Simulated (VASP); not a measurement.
A convergence study with VASP on NbC (rock salt): one setting is varied, all else stays as given below, so the limit is that of these other settings. The cell's lengths are 1 % over those of the tabulated start and one atom is moved, so it is off equilibrium.

```yaml
crystal:
  lattice:
    - [0.00000, 2.25735, 2.25735]
    - [2.25735, 0.00000, 2.25735]
    - [2.25735, 2.25735, 0.00000]
  atoms:
    - { symbol: Nb, position: [0.00000, 0.00000, 0.00000] }
    - { symbol: C, position: [0.48658, 0.51342, 0.51342] }
```

Calculation: PBE GGA, VASP's PBE PAW potentials (set 64) (plane waves; VASP 6.6.1). The tightest run used: 1000 eV cut-off, 16×16×16 Γ-centred mesh, first-order Methfessel-Paxton smearing of 0.10 eV, potentials Nb_sv C.

Task: The settings run are ENCUT = 250; ENCUT = 300; ENCUT = 350; ENCUT = 400; ENCUT = 450; ENCUT = 500; ENCUT = 550; ENCUT = 600; ENCUT = 650; ENCUT = 700; ENCUT = 750; ENCUT = 800; ENCUT = 850; ENCUT = 1000. From which on does the energy per atom stay within 0.002 eV/atom of the tightest run?

Result: From ENCUT = 600 on: it is off by 0.0017 there and by no more than 0.002 in any finer run, while ENCUT = 550 is off by 0.0022.
```csv
setting,E (eV/atom),pressure (GPa),plane waves,difference judged (eV/atom)
ENCUT = 250,-10.2415,-29.57,216,0.0198
ENCUT = 300,-10.2666,-12.66,290,0.0053
ENCUT = 350,-10.2590,-8.90,360,0.0024
ENCUT = 400,-10.2621,-6.91,444,0.0008
ENCUT = 450,-10.2609,-5.96,531,0.0004
ENCUT = 500,-10.2594,-5.71,604,0.0020
ENCUT = 550,-10.2592,-5.70,692,0.0022
ENCUT = 600,-10.2596,-5.79,785,0.0017
ENCUT = 650,-10.2603,-5.83,893,0.0011
ENCUT = 700,-10.2608,-5.82,982,0.0006
ENCUT = 750,-10.2610,-5.79,1090,0.0004
ENCUT = 800,-10.2613,-5.76,1243,0.0001
ENCUT = 850,-10.2614,-5.73,1316,0.0000
ENCUT = 1000,-10.2614,-5.70,1676,0.0000
```

Left out are rungs that failed or repeat a setting and relaxations that didn't move; long series are thinned to 24 rows.

The compound is NbC in the rock salt structure. The cell was not relaxed at this level, it is distorted from the ideal structure. The electron count is odd and the run is not spin-polarised, which forces a metal.
